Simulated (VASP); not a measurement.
Here is the system:

```
AgB
1.0
    2.90136     0.00000     0.00000
    0.00000     2.90136     0.00000
    0.00000     0.00000     2.90136
Ag B
1 1
Direct
  0.00000   0.00000   0.00000
  0.50000   0.50000   0.50000
```

Level of theory: r2SCAN meta-GGA, VASP's PBE PAW potentials (set 64) (plane waves; VASP). Numerical set-up: 600 eV cut-off, 12×12×12 Γ-centred mesh, first-order Methfessel-Paxton smearing of 0.10 eV, potentials Ag B.

Each relaxation starts from this cell, which is not the zero-pressure one: at this level it is already under a pressure of 0.47 GPa, and the volume changes are counted from there. Other phases were not tried.

Question: The cell is relaxed at 2 GPa. What happens?

Answer: The volume per atom goes from 12.21 to 12.08 Å³ (-1.1 %), and the cell becomes a = 2.891 Å, b = 2.891 Å, c = 2.891 Å, α = 90.00°, β = 90.00°, γ = 90.00°, space group Pm-3m.

Question: The cell is relaxed at 10 GPa. What happens?

Answer: The volume per atom goes from 12.21 to 11.49 Å³ (-5.9 %), and the cell becomes a = 2.843 Å, b = 2.843 Å, c = 2.843 Å, α = 90.00°, β = 90.00°, γ = 90.00°, space group Pm-3m.

Failed runs are left out, and for metals the shear rows, which the mesh's noise covers.

The structure was generated: AgB was put into the CsCl type (Pm-3m), which need not be its known phase.
